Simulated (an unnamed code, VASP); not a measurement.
# Cross-check of AgOs (Ag-Os-Os-Ag stack, (111) layers) between VASP and the unnamed code

One calculation is typed for both programs; each brings its own data sets. How far apart do they land? The cell is taken from a series of runs on this material, whose earlier steps may have relaxed, scaled, displaced or heated it; both programs get it as it stands.

Main program and level: unnamed code; plane waves, with VASP 6.6.1 beside it; PBE.

### 1. Set-up

The cell holds 4 atoms: 2 Ag and 2 Os. Cell: a = 2.772 Å, b = 2.772 Å, c = 37.074 Å, α = 90.0°, β = 90.0°, γ = 120.0°. It derives from AgOs. Vacuum lies along c.

### 2. The unnamed code: zone-centre phonons, PBE

The unnamed code runs on its PAW soft_1 files.

Second derivatives magnify differences that forces hide, and they need a tight electronic threshold.

File input.yaml:

```yaml
crystal:
  lattice:
    - [2.7716215145, 0.0, 0.0]
    - [-1.3858107572, 2.4002946412, 0.0]
    - [0.0, 0.0, 37.0736010072]
  atoms:
    - { symbol: Ag, position: [0.0, 0.0, 0.1433783568] }
    - { symbol: Os, position: [0.3333333333, 0.6666666667, 0.2106618136] }
    - { symbol: Os, position: [0.6666666667, 0.3333333333, 0.2650621388] }
    - { symbol: Ag, position: [0.0, 0.0, 0.3323455956] }
  periodic: [true, true, false]
kpoints:
  mp_grid: { grid: [6, 6, 1] }
hamiltonian:
  xc: pbe
  pseudopotentials: { kind: paw, paw: { folder: soft_1 } }
scf:
  occupations: { method: methfessel_paxton, width: 0.2 }
output:
  eigenvalues: true
phonons:
  method: dfpt
  qmesh: [2, 2, 1]
  temperatures: { t_max: 1000, t_step: 50 }
  qpath:
    path:
      - [0.0, 0.0, 0.0]
      - [0.5, 0.0, 0.0]
      - [0.33333333, 0.33333333, 0.0]
      - [0.0, 0.0, 0.0]
    npoints: 10
```

Launch:

```console
> dft run input.yaml --threads 4 --pin off --max-ram 12288MiB --backend cpu --events-out ev --progress --plain --runs-dir out
```

Numbers of over 12 decimals in the logs are rounded to 6 here.

What it wrote:

```text
Warning: crystal.symmetry: narrowed to the stabiliser of the run's FFT grids — unitary ops 12 → 6. A phonons.method: dfpt run fills in the rows of the dynamical matrix that it does not solve by its symmetry operations, which is exact only for operations that map its FFT grids onto themselves: filled in by any other, the frequencies could depend on the order in which like atoms are typed, or, by more than the grids' own error, on where the crystal sits among the grids' points. Excluded: 6 operations. The run can therefore solve more perturbations, solve them on more k-points, or both, and cost more. [rest of the remark cut]
Engine: dft, aarch64-unknown-linux-gnu
Pseudopotentials: kind: paw
Pseudopotential: Ag, paw, valence charge 19, recommended cutoff 420 eV (normal), soft_1/Ag.paw
Pseudopotential: Os, paw, valence charge 16, recommended cutoff 420 eV (normal), soft_1/Os.paw
Functional definition: PBE
  parameter kappa = 0.804
  parameter beta = 0.066725
  exchange = pbe_x(kappa = kappa, mu = beta*pi^2/3)
  correlation = pbe_c(beta = beta)
Crystal: 4 atoms, lattice volume = 246.640 Å³
Basis set: ecut = 420 eV, 4851 PW (Γ), exchange–correlation on 40×40×500 points (8 copies of the dense FFT grid, shifted against one another)
Bands: 42, of which v1, the nominal top of the filled ones, is band 35 counted from 1 (34 counted from 0)
Symmetry: 12 space group operations
k-points: 7 of 36 (irreducible under 6 space group operations, time reversal used)
Non-local potential: Ag, projectors of the file, l = 0: 3, l = 1: 2, l = 2: 2, l = 3: 1
Non-local potential: Os, projectors of the file, l = 0: 3, l = 1: 2, l = 2: 2, l = 3: 1
PAW form: soft (Blöchl's): semilocal exchange-correlation on the pseudo side does not see the compensation charge
PAW one-centre angular grid: Ag, 590 points (default); XC on 64 Gauss nodes
PAW one-centre angular grid: Os, 590 points (default); XC on 64 Gauss nodes
Initial density: superposition of atomic densities (neutral atoms: chi_scale 0, normalization atom)
Initial wavefunctions: pseudopotential atomic-orbital guess
Functional: x = pbe(κ = 0.804, μ = 0.219515), c = pbe(β = 0.066725)
SCF iter   1: F=—  HF=-37953.428691 eV  |F-HF|=—  |Δ(HF+E_count)|=         —  Δρ=4.56e-2  dr2=2.90e1  ethr=3.10e-3  ⟨swp⟩=15.1  Hψ=2171  notcnv=0
preconditioner: auto → LDOS  [metal: Δε(μ)=0.091 eV  Ē_g=6.710 eV  σ=0.200 eV  W_gap=0.37  n_scr=26 (ndim 8)  ℏωp=14.6 eV  f_vac=0.709  D(μ)=4.46/eV (n_scr^D=20)  β→1.0]
SCF iter   2: F=—  HF=-37952.176803 eV  |F-HF|=—  |Δ(HF+E_count)|=    1.25e0  S|Δr|=    0.00e0  Δρ=3.23e-2  dr2=4.73e0  ethr=3.10e-3  ⟨swp⟩=4.9  Hψ=942  notcnv=0  defer=6
SCF iter   3: F=—  HF=-37951.332747 eV  |F-HF|=—  |Δ(HF+E_count)|=   8.44e-1  S|Δr|=    0.00e0  Δρ=1.35e-2  dr2=4.85e0  ethr=3.10e-3  ⟨swp⟩=3.1  Hψ=744  notcnv=0  defer=6
SCF iter   4: F=—  HF=-37951.076411 eV  |F-HF|=—  |Δ(HF+E_count)|=   2.56e-1  S|Δr|=    0.00e0  Δρ=1.03e-2  dr2=2.67e-1  ethr=3.10e-3  ⟨swp⟩=2.0  Hψ=456  notcnv=0  defer=7
SCF iter   5: F=—  HF=-37951.018929 eV  |F-HF|=—  |Δ(HF+E_count)|=   5.75e-2  S|Δr|=    0.00e0  Δρ=3.11e-3  dr2=3.68e-2  ethr=3.82e-4  ⟨swp⟩=3.9  Hψ=714  notcnv=0  defer=7
SCF iter   6: F=—  HF=-37951.016179 eV  |F-HF|=—  |Δ(HF+E_count)|=   2.75e-3  S|Δr|=    0.00e0  Δρ=9.57e-4  dr2=7.26e-3  ethr=5.25e-5  ⟨swp⟩=3.3  Hψ=603  notcnv=0  defer=8
SCF iter   7: F=—  HF=-37951.015482 eV  |F-HF|=—  |Δ(HF+E_count)|=   6.97e-4  S|Δr|=    0.00e0  Δρ=2.82e-4  dr2=7.67e-4  ethr=1.04e-5  ⟨swp⟩=3.3  Hψ=567  notcnv=0  defer=8
SCF iter   8: F=—  HF=-37951.015486 eV  |F-HF|=—  |Δ(HF+E_count)|=   3.70e-6  S|Δr|=    0.00e0  Δρ=1.75e-4  dr2=2.44e-4  ethr=1.10e-6  ⟨swp⟩=3.7  Hψ=674  notcnv=0  defer=8
SCF iter   9: F=—  HF=-37951.015459 eV  |F-HF|=—  |Δ(HF+E_count)|=   2.66e-5  S|Δr|=    0.00e0  Δρ=5.71e-5  dr2=1.03e-5  ethr=3.48e-7  ⟨swp⟩=2.7  Hψ=481  notcnv=0  defer=8
SCF iter  10: F=—  HF=-37951.015448 eV  |F-HF|=—  |Δ(HF+E_count)|=   1.12e-5  S|Δr|=    0.00e0  Δρ=1.57e-5  dr2=1.39e-6  ethr=1.47e-8  ⟨swp⟩=3.6  Hψ=686  notcnv=0  defer=8
SCF iter  11: F=—  HF=-37951.015422 eV  |F-HF|=—  |Δ(HF+E_count)|=   2.58e-5  S|Δr|=    0.00e0  Δρ=4.02e-6  dr2=5.89e-8  ethr=1.99e-9  ⟨swp⟩=3.6  Hψ=632  notcnv=0  defer=8
SCF iter  12: F=—  HF=-37951.015422 eV  |F-HF|=—  |Δ(HF+E_count)|=   1.32e-7  S|Δr|=    0.00e0  Δρ=1.22e-6  dr2=2.18e-9  ethr=8.41e-11  ⟨swp⟩=3.4  Hψ=700  notcnv=0  defer=8
SCF iter  13: F=—  HF=-37951.015422 eV  |F-HF|=—  |Δ(HF+E_count)|=   9.03e-9  S|Δr|=    0.00e0  Δρ=3.27e-7  dr2=9.03e-10  ethr=3.12e-12  ⟨swp⟩=3.6  Hψ=774  notcnv=0  defer=8
SCF iter  14: F=—  HF=-37951.015422 eV  |F-HF|=—  |Δ(HF+E_count)|=   1.29e-9  S|Δr|=    0.00e0  Δρ=8.52e-8  dr2=1.24e-10  ethr=1.29e-12  ⟨swp⟩=2.9  Hψ=459  notcnv=0  defer=8
SCF iter  15: F=-37951.015422 eV  HF=-37951.015422 eV  |F-HF|=2.91e-11  |Δ(HF+E_count)|=  3.64e-10  S|Δr|=    0.00e0  Δρ=2.42e-8  dr2=1.29e-12  ethr=1.00e-12  ⟨swp⟩=21.4  Hψ=2782  notcnv=0
SCF 1 converged in 15 iterations: F = -37951.015422 eV  dr2 = 1.29e-12
  greatest PAW one-centre occupation: 1.001 electrons in one spin orbital (limit 2), on the Ag atom at site 3 (counted from 0), in its partial waves of l = 0
phonons: the bands overlap, so this run is a metal and interpolates without the dipole-dipole term. If the crystal is really an insulator or semiconductor, its LO-TO splitting is missing
NSCF: frozen V_eff on 7 k-points
WARN: eigensolver did not converge (k=0): 1 band(s) unlocked after 2 eigensolves, warm-restarted (20 sweeps on the last) at ethr=2.39e-12 eV (storage-precision floor; scheduled 1.00e-12 eV) (lowest unlocked band 41, counted from 0; max residual 1.00e-4 eV among the unlocked bands, 1.00e-4 eV over every band; other slots of this pass that fall short are told together in one closing line; warning suppressed until the next SCF loop or pass starts)
WARN: eigensolver did not converge in 4 slots of this pass, the one above among them; of largest residual over every band (k=0): 1 band(s) unlocked (lowest unlocked band 41, counted from 0; max residual 1.00e-4 eV among the unlocked bands, 1.00e-4 eV over every band); of lowest unlocked band (k=0): band 41
NSCF: frozen V_eff on 13 k-points
DFPT response loops at q = (0, 0, 0) (fractional): preconditioner auto → none (partly filled bands, converged f_vac=0.709); β = 0.50; Broyden in place of MSR1
NSCF: frozen V_eff on 26 k-points
DFPT response loops at q = (0, -0.5, 0) (fractional): mixed as the last ones told, above
SCF converged after 15 iterations
Stability not checked: this state was not tested for a lower state beside it, because cold or Methfessel-Paxton smearing, or corrected tetrahedra, fill the levels in a way that the test cannot read (fill_not_monotonic; see scf.lower_state_search)
Free energy (F): -37951.015422 eV
Harris-Foulkes:  -37951.015422 eV  (|F-HF|=2.91e-11)
Internal energy: -37951.002727 eV  (E = F + TS)
E sigma→0 (E₀):  -37951.012248 eV
Entropy (-TS):   -0.012695 eV (-3.174 meV/atom)
Fermi energy:    -4.721669 eV
--- Per-component energies (eV) ---
  E_band       = -2416.600638
  E_kinetic    = 1917.100012
  E_local      = -416543.414866  (includes V_loc(G=0)·N_el)
  E_nonlocal   = 457.269474
  E_hartree    = 207072.617026
  E_xc         = -783.719951
  E_vxc        = -892.184274  (∫ρ·V_xc dr)
  E_paw        = -26005.559371  (= ΣΔE_a)
  E_vpaw       = -1500.606816  (= ΣTr[D̂ρ^β])
  E_aug_tail   = 0.001688  (compensation charges beyond the density's cutoff)
  E_ewald      = 195934.703261
  E_smearing   = -0.012695  (= −TS)
  E_closure    = -0.000000  (closes the sum)
  Σ components = -37951.015422   (vs F -37951.015422, Δ=0.00e0)
--- Band table (eV; the first three rows and the last of 7) ---
  k-point 0: bands = [... 31 lower, -7.6224, -7.3753, -7.3753, -6.8893, -5.7948, -4.9200, -4.9200, -4.6651, ... 3 higher]
  k-point 1: bands = [... 31 lower, -7.6481, -7.1129, -7.0490, -6.6915, -5.8548, -4.9455, -4.8401, -4.0092, ... 3 higher]
  k-point 2: bands = [... 31 lower, -7.2032, -7.0307, -6.0319, -5.3485, -4.6384, -3.5900, -3.4966, -2.9320, ... 3 higher]
  k-point 6: bands = [... 31 lower, -7.1690, -6.7398, -4.5180, -3.7821, -3.7821, 0.0710, 0.0710, 0.8771, ... 3 higher]
--- Phonons (Γ-DFPT): 8 representative perturbations + reference (Σ response iterations 41) ---
  ASR residual: 1.455e-4 → 0.000e0 eV/Å²; symmetrization residual: 7.223e-5 eV/Å²
  The last average, over the group as it would stand without the narrowing to the FFT grids, took up to 3.529e-5 eV/Å² of the zone centre's force constants
  ASR residual per site (eV/Å²): 1.38e-4 9.64e-5 6.08e-5 1.46e-4
  Γ frequencies (cm⁻¹): 0.00 0.00 0.00 35.55 35.55 45.61 45.61 90.94 113.24 113.51 113.51 203.97
--- Phonons (arbitrary-q DFPT): 2 irreducible q on the 2×2×1 mesh ---
  q = [0.0000, 0.0000, 0.0000] (star 1, of the zone-centre solve; hermiticity 8.98e-6, symmetrization 2.71e-11, taken by the last average 2.19e-6): 0.00 0.00 0.00 35.55 35.55 45.61 45.61 90.94 113.24 113.51 113.51 203.97
  q = [0.0000, -0.5000, 0.0000] (star 3, 12 solved perturbations on 13 of 36 k-point pairs; hermiticity 6.38e-6, symmetrization 6.37e-6, taken by the last average 2.18e-6): -79.00 -51.49 36.73 64.33 73.82 77.08 113.96 115.46 156.55 159.69 203.29 203.70
  sum rule: each row above includes the acoustic sum rule's correction from the zone centre's row sums; it moved no ω² by more than (0.61 cm⁻¹)²
  mesh force constants: q→R imaginary residual 9.15e-18; ASR residual 1.455e-4 → 0.000e0 eV/Å²; symmetrization residual 3.997e-15 eV/Å²
  interpolated dispersion: 31 rows × 12 modes
  density of states and harmonic sums: on the 26×26×1 q-mesh, interpolated from the force constants of a 2×2×1 supercell (no non-analytic term)
  largest difference from the sums on the solved wave vectors: F 1.06e-1 eV, S 1.43e-4 and C_V 3.69e-5 eV/K
  zero-point energy: 0.070197 eV/cell   skipped modes (ω ≤ 0): 126, of them read as no rigid motion or as one in doubt: 123 (1.820e0 modes/cell left out, lowest -79.00 cm⁻¹)   left out of the sums: 1.52e-1 of the cell's modes: C_V's classical limit lies that fraction below 3 k_B per atom; for a crystal, a wire or a layer, F and S can be off by more, and a phonons.interpolated_qmesh denser along its periods is the remedy for the sampling
```

Elapsed: 2.4 min, on 4 threads of Arm Neoverse V1, shared host; peak memory 1.1 GiB.

In the SCF lines HF is the Harris–Foulkes energy and dr2 the Hartree energy of the density residual, in eV; the loop may stop once dr2 is under the threshold and the program's other checks hold. Hψ counts applications of the Hamiltonian.

(Part 1 of 2 ends here.)

[Lines on the potential files, build, host, timing and source positions are cut from VASP's logs without a mark.]

[Logs are printed without paths, hosts, clocks, repeated set-up lines and the standing remarks that a program may print on its own settings, such as how far it seeks lower states.]

[Hosts, paths, dates, database ids (printed as entryN), source tags and the programs' standing remarks are cut or masked in the printed files.]

[VASP runs that did not converge can be left out without a line of their own.]
